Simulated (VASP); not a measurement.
# A VASP study of TiSi2 (r2SCAN): structure first, properties next, part 2 of 5

What structure does TiSi2 take at this level, and what are its properties? The start is a computed cell from the Materials Project.

VASP 6.6.1; r2SCAN; plane waves and PAW (Ti_sv, Si).

Still holding for the runs below: The k-mesh is coarse for a metal.

So far. Step 2 (Relaxing cell and atoms (r2SCAN)): It ends with a largest force of 0.007 eV/Å and a pressure of -0.03 GPa. The relaxed cell has a, b, c = 3.534, 13.527, 3.559 Å (conventional setting).

### 3. Single point with fields (r2SCAN)

A single point on the relaxed cell gives a clean self-consistent state, with density, ELF and potential written out.

Input file INCAR:

```
SYSTEM = TiSi2
PREC = Accurate
ENCUT = 400
EDIFF = 1E-06
NELM = 100
ISMEAR = 0
SIGMA = 0.05
LREAL = .FALSE.
ALGO = Normal
METAGGA = R2SCAN
LASPH = .TRUE.
NBANDS = 26
LORBIT = 11
LWAVE = .FALSE.
LCHARG = .TRUE.
ISIF = 2
LELF = .TRUE.
LVHAR = .TRUE.
```

Input file POSCAR:

```
TiSi2
1.0
    3.5339059832      0.0000000000      0.0000000000
    0.0000000000      0.0000000000      3.5594027318
    1.7669529916     -6.7634078204      0.0000000000
Ti Si
2 4
Direct
    0.1030696015      0.7500000000      0.7938607970
    0.8969303985      0.2500000000      0.2061392030
    0.4414352673      0.7500000000      0.1171294654
    0.5585647327      0.2500000000      0.8828705346
    0.7505898266      0.7500000000      0.4988203469
    0.2494101734      0.2500000000      0.5011796531
```

Input file KPOINTS:

```
Automatic mesh
0
Gamma
6 6 6
0 0 0
```

The projector-augmented-wave data sets are Ti_sv and Si (PBE family, release 64).

Started as:

```sh
$ mpirun -np 4 vasp_std
```

Output:

```text
[banner, memory and clock lines left out]
running    4 mpi-ranks, on    1 nodes
 distrk:  each k-point on    4 cores,    1 groups
 distr:  one band on    1 cores,    4 groups

 POSCAR found type information on POSCAR TiSi
 POSCAR found :  2 types and       6 ions
 [... a notice as in an earlier step ...]

 LDA part: xc-table for (None), standard interpolation
|                                                                             |
|           W    W    AA    RRRRR   N    N  II  N    N   GGGG   !!!           |
|           W    W   A  A   R    R  NN   N  II  NN   N  G    G  !!!           |
|           W    W  A    A  R    R  N N  N  II  N N  N  G       !!!           |
|           W WW W  AAAAAA  RRRRR   N  N N  II  N  N N  G  GGG   !            |
|           WW  WW  A    A  R   R   N   NN  II  N   NN  G    G                |
|           W    W  A    A  R    R  N    N  II  N    N   GGGG   !!!           |
|                                                                             |
|     The number of bands has been changed from the values supplied in        |
|     The orbitals not found in the WAVECAR file will be initialized with     |
|     random numbers, which is usually adequate. For correlated               |
|     calculations, however, you should redo the groundstate calculation.     |
|     I found NBANDS = 26. Now, NBANDS = 28.                                  |
|                                                                             |

 POSCAR, INCAR and KPOINTS ok, starting setup
 FFT: planning ... GRIDC
 FFT: planning ... GRID_SOFT
 FFT: planning ... GRID
 WAVECAR not read
 entering main loop
       N       E                     dE             d eps       ncg     rms          rms(c)
DAV:   1     0.332398427361E+03    0.33240E+03   -0.16968E+04  2928   0.130E+03
DAV:   2    -0.295507749887E+02   -0.36195E+03   -0.35322E+03  2940   0.407E+02
DAV:   3    -0.719189630692E+02   -0.42368E+02   -0.41688E+02  5100   0.118E+02
DAV:   4    -0.752902143150E+02   -0.33713E+01   -0.33429E+01  4084   0.299E+01
DAV:   5    -0.754878129879E+02   -0.19760E+00   -0.19746E+00  4468   0.637E+00    0.212E+01
DAV:   6    -0.645580091286E+02    0.10930E+02   -0.36664E+01  4124   0.521E+01    0.760E+00
DAV:   7    -0.642680147422E+02    0.28999E+00   -0.59681E+00  3780   0.171E+01    0.584E+00
DAV:   8    -0.642523182009E+02    0.15697E-01   -0.69536E-01  4168   0.579E+00    0.131E+00
DAV:   9    -0.642555467490E+02   -0.32285E-02   -0.54185E-02  3768   0.161E+00    0.375E-01
DAV:  10    -0.642559576411E+02   -0.41089E-03   -0.87203E-03  4400   0.630E-01    0.159E-01
DAV:  11    -0.642563346325E+02   -0.37699E-03   -0.12815E-03  3940   0.268E-01    0.389E-02
DAV:  12    -0.642562972992E+02    0.37333E-04   -0.22828E-04  3864   0.106E-01    0.183E-02
DAV:  13    -0.642563038892E+02   -0.65900E-05   -0.91130E-06  3412   0.235E-02    0.789E-03
DAV:  14    -0.642563035697E+02    0.31950E-06   -0.21006E-06  2992   0.115E-02
   1 F= -.64256304E+02 E0= -.64255491E+02  d E =-.162562E-02
```

It took 25 s on 4 MPI ranks of Intel Xeon 6975P-C (Granite Rapids), shared host; peak memory 0.55 GiB; 98 s of CPU time.

Parts of OUTCAR (step 3):

```text
  LATTYP: Found a base centered orthorhombic cell.
 ALAT       =     3.5339059832
 B/A-ratio  =     3.8277236874
 C/A-ratio  =     1.0072148916

 Found     52 irreducible k-points:

   k-points           NKPTS =     52   k-points in BZ     NKDIM =     52   number of bands    NBANDS=     28

   ENCUT  =  400.0 eV  29.40 Ry    5.42 a.u.   5.76  5.80 11.40*2*pi/ulx,y,z

   NELECT =      40.0000    total number of electrons

 E-fermi :  10.6145

 k-point     1 :       0.0000    0.0000    0.0000
  band No.  band energies     occupation
    ...
     15       7.8369      2.00000
     16       7.9299      2.00000
     17       8.3205      2.00000
     18       8.3853      2.00000
     19       8.3964      2.00000
     20      11.0748      0.00000
     21      11.4543      0.00000
     22      11.5287      0.00000
     23      11.5697      0.00000
     24      11.9822      0.00000
    ...

 k-point     2 :       0.1667    0.0000    0.0000
  band No.  band energies     occupation
    ...
     16       7.7454      2.00000
     17       8.0161      2.00000
     18       9.0203      2.00000
     19       9.1356      2.00000
     20      10.5409      1.96255
     21      11.2495      0.00000
     22      11.5952      0.00000
     23      11.6783      0.00000
     24      11.8335      0.00000
     25      12.3919      0.00000
    ...

  Total       -0.0149451     -0.0218369      0.0150800      0.0000000     -0.0000000      0.0000000
  in kB       -0.2814577     -0.4112482      0.2839982      0.0000000     -0.0000000      0.0000000
  external PRESSURE =      -0.1362359 kB  Pullay stress =       0.0000000 kB

 POSITION                                       TOTAL-FORCE (eV/Angst)
 -----------------------------------------------------------------------------------
      1.76695     -5.36920      2.66955         0.000000     -0.003302      0.000000
      3.53391     -1.39420      0.88985        -0.000000      0.003302     -0.000000
      1.76695     -0.79219      2.66955         0.000000     -0.003328      0.000000
      3.53391     -5.97121      0.88985        -0.000000      0.003328      0.000000
      3.53391     -3.37373      2.66955         0.000000      0.006631      0.000000
      1.76695     -3.38968      0.88985         0.000000     -0.006631      0.000000
 -----------------------------------------------------------------------------------
    total drift:                                0.000000     -0.000000     -0.000000

  FREE ENERGIE OF THE ION-ELECTRON SYSTEM (eV)
  ---------------------------------------------------
  free  energy   TOTEN  =       -64.2563035697 eV

  energy  without entropy=      -64.2546779471  energy(sigma->0) =      -64.25549076

[... 5 parts as in an earlier step ...]

[... 7 further parts left out ...]
```

This step gave:

| Property | Result |
| --- | --- |
| electronic steps | 14 |
| bands | 28 |
| pressure | -0.01362 GPa |

Valence electrons inside each PAW sphere by angular momentum. Sphere charges, by row:

```
atom  s (e)  p (e)  d (e)  tot (e)
 Ti1  2.158  6.149  2.063    10.37
 Ti2  2.158  6.149  2.063    10.37
 Si3  0.763   0.94      0    1.703
 Si4  0.763   0.94      0    1.703
 Si5  0.741  0.907      0    1.648
 Si6  0.741  0.907      0    1.648
```

Electrostatic potential energy in the bc plane of the conventional cell at fractional x = 0.000, with atoms of Ti and Si within 0.2 Å of it. With pseudopotentials it is smooth inside the atoms' cores, unlike the true potential.

Ten even steps from '0' (-91 eV) to '9' (2 eV), each cell a mean:
```
99755689999999975579999999964589999999
98532479999999840048999999720059999999
98532479999999840038999999720059999999
99754689999999974479999999864579999999
99988999878999998898878999998999876799
99999998412799999997313799999999643479
99999997100599999996001699999998532369
99999998412699999997313799999999643479
99988999877899999998778999999999876799
```
Columns run along b (13.5 Å; values clipped at the 3rd and 97th percentile), rows up along c (3.6 Å), edges of the conventional cell, whose origin can differ from the input's. Atoms in or near the plane, at fractional coordinates: Ti at (0.10, 0.75), Ti at (0.90, 0.25), Si at (0.44, 0.75), Si at (0.56, 0.25), Si at (0.75, 0.75), Si at (0.25, 0.25).

ELF in the bc plane of the conventional cell at fractional x = 0.000, with atoms of Ti and Si within 0.2 Å of it. It is the smooth field of the valence electrons, not physical close to the nuclei.

Ten even steps from '0' (0.06) to '9' (0.94), each cell a mean:
```
10244213553213675566666545644576300012
01489611321003542135543346731267532233
01489611221003541025543347730267532233
10245313553113675566666545643576310012
21000136764444577777777743345663112101
22211367522565445565335641013431267510
23333477301675323453002541001210489720
22211367522675445565324641012431368520
21000136754544577777667743335663122101
```
Columns run along b (13.5 Å), rows up along c (3.6 Å), edges of the conventional cell, whose origin can differ from the input's. Atoms in or near the plane, at fractional coordinates: Ti at (0.10, 0.75), Ti at (0.90, 0.25), Si at (0.44, 0.75), Si at (0.56, 0.25), Si at (0.75, 0.75), Si at (0.25, 0.25).

Valence density in the bc plane of the conventional cell at fractional x = 0.000, with atoms of Ti and Si within 0.2 Å of it. It is the smooth field of the valence electrons, not physical close to the nuclei.

Ten steps, logarithmic in the rise over the least value, from '0' (0 e/Å³) to '9' (13 e/Å³), each cell a mean:
```
22467533332222333333333222333333222222
23699742222222331133322223321233222222
23799742222222321133322223321233222222
22577533322222333333332222333333222222
22233333333222233333333322223333345422
22222233322332222333323322222223588742
22222233201332222233202322222223699852
22222233322332222333323322222223588742
22233333333322233333333322223333355432
```
Columns run along b (13.5 Å), rows up along c (3.6 Å), edges of the conventional cell, whose origin can differ from the input's. Atoms in or near the plane, at fractional coordinates: Ti at (0.10, 0.75), Ti at (0.90, 0.25), Si at (0.44, 0.75), Si at (0.56, 0.25), Si at (0.75, 0.75), Si at (0.25, 0.25).

In this run the pressure is -0.01 GPa, small enough to go on.

### 4. Band structure (r2SCAN)

The mesh alone shows little of the dispersion and can miss band extrema, so KPOINTS_OPT adds a path through the symmetry points after the self-consistent cycle.

Changes to INCAR since step 3:

```diff
@@ -11,8 +11,6 @@
 LASPH = .TRUE.
-NBANDS = 26
+NBANDS = 36
 LORBIT = 11
 LWAVE = .FALSE.
-LCHARG = .TRUE.
-ISIF = 2
-LELF = .TRUE.
-LVHAR = .TRUE.
+LCHARG = .FALSE.
+KPAR = 4
```

POSCAR is that of step 3.

KPOINTS is that of step 3.

Input file KPOINTS_OPT:

```
Line mode
16
Line-mode
Reciprocal
  0.00000000   0.00000000   0.00000000 GAMMA
  0.53412627   0.00000000   0.26706314 X

  0.53412627   0.00000000   0.26706314 X
  0.50000000   0.00000000   0.00000000 S

  0.50000000   0.00000000   0.00000000 S
  0.50000000   0.50000000   0.00000000 R

  0.50000000   0.50000000   0.00000000 R
  0.53412627   0.50000000   0.26706314 A

  0.53412627   0.50000000   0.26706314 A
  0.00000000   0.50000000   0.00000000 Z

  0.00000000   0.50000000   0.00000000 Z
  0.00000000   0.00000000   0.00000000 GAMMA

  0.00000000   0.00000000   0.00000000 GAMMA
  0.00000000   0.00000000  -0.50000000 Y

  0.00000000   0.00000000  -0.50000000 Y
  0.46587373   0.00000000  -0.26706314 X1

  0.46587373   0.00000000  -0.26706314 X1
  0.46587373   0.50000000  -0.26706314 A1

  0.46587373   0.50000000  -0.26706314 A1
  0.00000000   0.50000000  -0.50000000 T

  0.00000000   0.50000000  -0.50000000 T
  0.00000000   0.00000000  -0.50000000 Y

  0.00000000   0.50000000   0.00000000 Z
  0.00000000   0.50000000  -0.50000000 T
```

Started as:

```sh
$ mpirun -np 4 vasp_std
```

Output:

```text
[banner, memory and clock lines left out]
running    4 mpi-ranks, on    1 nodes
 distrk:  each k-point on    1 cores,    4 groups
 distr:  one band on    1 cores,    1 groups

 POSCAR found type information on POSCAR TiSi
 POSCAR found :  2 types and       6 ions
 [... a notice as in an earlier step ...]

 LDA part: xc-table for (None), standard interpolation
 POSCAR, INCAR and KPOINTS ok, starting setup
 FFT: planning ... GRIDC
 FFT: planning ... GRID_SOFT
 FFT: planning ... GRID
 WAVECAR not read
 entering main loop
       N       E                     dE             d eps       ncg     rms          rms(c)
DAV:   1     0.337370709666E+03    0.33737E+03   -0.15960E+04  3752   0.102E+03
DAV:   2    -0.321257991177E+02   -0.36950E+03   -0.35285E+03  3788   0.331E+02
DAV:   3    -0.722702794250E+02   -0.40144E+02   -0.39167E+02  5980   0.960E+01
DAV:   4    -0.753555948552E+02   -0.30853E+01   -0.30315E+01  5152   0.238E+01
DAV:   5    -0.754885003215E+02   -0.13291E+00   -0.13286E+00  5324   0.444E+00    0.212E+01
DAV:   6    -0.645783278632E+02    0.10910E+02   -0.20684E+01  4520   0.405E+01    0.729E+00
DAV:   7    -0.642735741054E+02    0.30475E+00   -0.30217E+00  4452   0.140E+01    0.602E+00
DAV:   8    -0.642585751960E+02    0.14999E-01   -0.38469E-01  5052   0.482E+00    0.131E+00
DAV:   9    -0.642556881419E+02    0.28871E-02   -0.51310E-02  4556   0.158E+00    0.344E-01
DAV:  10    -0.642560011388E+02   -0.31300E-03   -0.37738E-03  5108   0.393E-01    0.148E-01
DAV:  11    -0.642563198384E+02   -0.31870E-03   -0.57431E-04  4656   0.183E-01    0.582E-02
DAV:  12    -0.642562967058E+02    0.23133E-04   -0.12057E-04  4808   0.873E-02    0.210E-02
DAV:  13    -0.642563037861E+02   -0.70804E-05   -0.15664E-05  5348   0.274E-02    0.595E-03
DAV:  14    -0.642563034800E+02    0.30615E-06   -0.85906E-07  2856   0.591E-03
   1 F= -.64256303E+02 E0= -.64255491E+02  d E =-.162558E-02
 Start KPOINTS_OPT (optional k-point list driver)
k-point batch [1-52\192]
       N       E                     dE             ncg
DAV:   1     0.328767490467E+04   -0.47326E+05     3764
DAV:   2    -0.159436037744E+05   -0.19231E+05     3820
DAV:   3    -0.180393788321E+05   -0.20958E+04     5720
DAV:   4    -0.181956999454E+05   -0.15632E+03     4980
DAV:   5    -0.182033328263E+05   -0.76329E+01     5052
DAV:   6    -0.182033878776E+05   -0.55051E-01     4944
DAV:   7    -0.182033889623E+05   -0.10847E-02     5072
DAV:   8    -0.182033889783E+05   -0.15974E-04     4464
DAV:   9    -0.182033889790E+05   -0.70216E-06     3020
[...]
k-point batch [157-192\192]
       N       E                     dE             ncg
DAV:   1     0.231740473094E+05   -0.27834E+05     2592
DAV:   2     0.988741129274E+04   -0.13287E+05     2600
DAV:   3     0.842230226555E+04   -0.14651E+04     3872
DAV:   4     0.829184030081E+04   -0.13046E+03     3528
DAV:   5     0.828561062991E+04   -0.62297E+01     3520
DAV:   6     0.828556683920E+04   -0.43791E-01     3488
DAV:   7     0.828556584657E+04   -0.99263E-03     3552
DAV:   8     0.828556583352E+04   -0.13047E-04     3328
DAV:   9     0.828556583332E+04   -0.20413E-06     2192
```

The job ended after 76 s (4 MPI ranks; peak memory 1.1 GiB).

OUTCAR, selected parts (step 4):

```text
 Found     52 irreducible k-points:

   k-points           NKPTS =     52   k-points in BZ     NKDIM =     52   number of bands    NBANDS=     36

   NELECT =      40.0000    total number of electrons

 E-fermi :  10.6146

 k-point     1 :       0.0000    0.0000    0.0000
  band No.  band energies     occupation
    ...
     15       7.8369      2.00000
     16       7.9299      2.00000
     17       8.3206      2.00000
     18       8.3853      2.00000
     19       8.3964      2.00000
     20      11.0749      0.00000
     21      11.4545      0.00000
     22      11.5287      0.00000
     23      11.5698      0.00000
     24      11.9823      0.00000
    ...

 k-point     2 :       0.1667    0.0000    0.0000
  band No.  band energies     occupation
    ...
     16       7.7454      2.00000
     17       8.0162      2.00000
     18       9.0204      2.00000
     19       9.1356      2.00000
     20      10.5410      1.96254
     21      11.2496      0.00000
     22      11.5953      0.00000
     23      11.6784      0.00000
     24      11.8336      0.00000
     25      12.3919      0.00000
    ...

  Total       -0.0189757     -0.0257901      0.0104918      0.0000000      0.0000000      0.0000000
  in kB       -0.3573645     -0.4856975      0.1975900      0.0000000      0.0000000      0.0000000
  external PRESSURE =      -0.2151574 kB  Pullay stress =       0.0000000 kB

 POSITION                                       TOTAL-FORCE (eV/Angst)
 -----------------------------------------------------------------------------------
      1.76695     -5.36920      2.66955         0.000000     -0.002592      0.000000
      3.53391     -1.39420      0.88985        -0.000000      0.002592     -0.000000
      1.76695     -0.79219      2.66955        -0.000000     -0.003212      0.000000
      3.53391     -5.97121      0.88985        -0.000000      0.003212      0.000000
      3.53391     -3.37373      2.66955         0.000000      0.006627      0.000000
      1.76695     -3.38968      0.88985        -0.000000     -0.006627     -0.000000
 -----------------------------------------------------------------------------------
    total drift:                                0.000000     -0.000000     -0.000000

  FREE ENERGIE OF THE ION-ELECTRON SYSTEM (eV)
  ---------------------------------------------------
  free  energy   TOTEN  =       -64.2563034800 eV

  energy  without entropy=      -64.2546778973  energy(sigma->0) =      -64.25549069

[... 9 parts as in an earlier step ...]

[... 5 further parts left out ...]
```

The cell is typed on its shortest vectors, so the axes of tensors and the coordinates of k-points follow the printed cell and not the standard setting.

This step gave:

* bands: 36
* pressure: -0.02152 GPa

The electronic bands at the labelled points (eV, zero at the Fermi level; # counts the bands kept):

```
          point     #8     #9    #10    #11    #12   #13   #14   #15
              Γ  -2.29  -2.23  -2.22   0.46   0.84  0.91  0.96  1.37
0.47 of the way  -2.47  -1.70  -1.40  -0.62   0.85  0.85  1.04  1.25
              X  -1.87  -1.19  -0.77  -0.76  -0.25  1.31  1.46  1.77
0.53 of the way  -1.81  -1.41  -0.77  -0.69  -0.37  1.31  1.67  1.73
              S  -1.80  -1.59  -0.65  -0.63  -0.56  1.32  1.63  1.88
0.53 of the way  -3.89  -2.97  -1.94  -1.92   1.05  1.28  1.92  2.14
              R  -3.50  -3.50  -2.64  -2.64   1.92  1.92  2.15  2.15
0.47 of the way  -3.58  -3.58  -2.59  -2.59   1.94  1.94  2.15  2.15
              A  -3.66  -3.66  -2.56  -2.56   1.98  1.98  2.13  2.13
0.53 of the way  -3.07  -3.07  -1.45  -1.45   0.60  0.60  2.01  2.01
              Z  -1.72  -1.72  -0.08  -0.08   0.88  0.88  1.50  1.50
0.53 of the way  -2.02  -2.00  -0.60  -0.41   0.24  0.41  1.56  1.92
              Γ  -2.29  -2.23  -2.22   0.46   0.84  0.91  0.96  1.37
0.53 of the way  -2.45  -2.23  -1.31   0.41   0.86  0.90  0.93  0.93
              Y  -2.61  -2.18  -1.22   0.38   0.69  0.79  0.94  1.36
0.53 of the way  -2.77  -1.49  -0.46  -0.18  -0.12  0.50  1.08  1.88
             X1  -1.87  -1.19  -0.77  -0.76  -0.25  1.31  1.46  1.77
0.47 of the way  -3.21  -3.08  -1.90  -1.64   0.89  1.37  1.88  2.06
             A1  -3.66  -3.66  -2.56  -2.56   1.98  1.98  2.13  2.13
0.47 of the way  -3.26  -3.26  -2.64  -2.64   1.87  1.87  2.01  2.01
              T  -2.24  -2.24  -0.95  -0.95   0.56  0.56  1.91  1.91
0.53 of the way  -2.29  -1.79  -1.04  -0.29   0.60  0.75  1.09  1.36
              Y  -2.61  -2.18  -1.22   0.38   0.69  0.79  0.94  1.36
      jump to Z  -1.72  -1.72  -0.08  -0.08   0.88  0.88  1.50  1.50
0.47 of the way  -2.24  -2.24  -0.52  -0.52   0.69  0.69  1.89  1.89
              T  -2.24  -2.24  -0.95  -0.95   0.56  0.56  1.91  1.91
```

Of the projections kept (Ti, Si), the largest for each band there; the rest of the weight can lie on other orbitals:

```
point       #8       #9      #10      #11      #12      #13      #14      #15
    Γ  Ti 0.56  Ti 0.85  Si 0.52  Ti 1.00  Ti 1.00  Si 0.77  Ti 0.99  Ti 0.82
    X  Ti 0.63  Ti 0.78  Ti 0.90  Ti 0.76  Ti 0.75  Si 0.52  Ti 0.57  Ti 0.95
    S  Ti 0.68  Ti 0.63  Ti 0.91  Ti 0.53  Ti 0.87  Si 0.62  Si 0.76  Ti 0.95
    R  Si 0.58  Si 0.58  Ti 0.64  Ti 0.64  Ti 0.97  Ti 0.97  Ti 0.99  Ti 0.99
    A  Si 0.62  Si 0.62  Ti 0.63  Ti 0.63  Ti 0.98  Ti 0.98  Ti 0.98  Ti 0.98
    Z  Ti 0.84  Ti 0.84  Ti 0.74  Ti 0.74  Ti 0.51  Ti 0.51  Ti 0.66  Ti 0.66
```

There is no gap at this level.

(Continued in part 3 of 5.)

[Lines on the potential files, build, host, timing and source positions are cut from VASP's logs without a mark.]

[Logs are printed without paths, hosts, clocks, repeated set-up lines and the standing remarks that a program may print on its own settings, such as how far it seeks lower states.]

[Hosts, paths, dates, database ids (printed as entryN), source tags and the programs' standing remarks are cut or masked in the printed files.]

[A measured line is paired with the nearest computed mode of its activity, which favours agreement.]

[In band tables of VASP the shares of atoms and orbitals are scaled to a sum of 1 inside the atoms' spheres.]
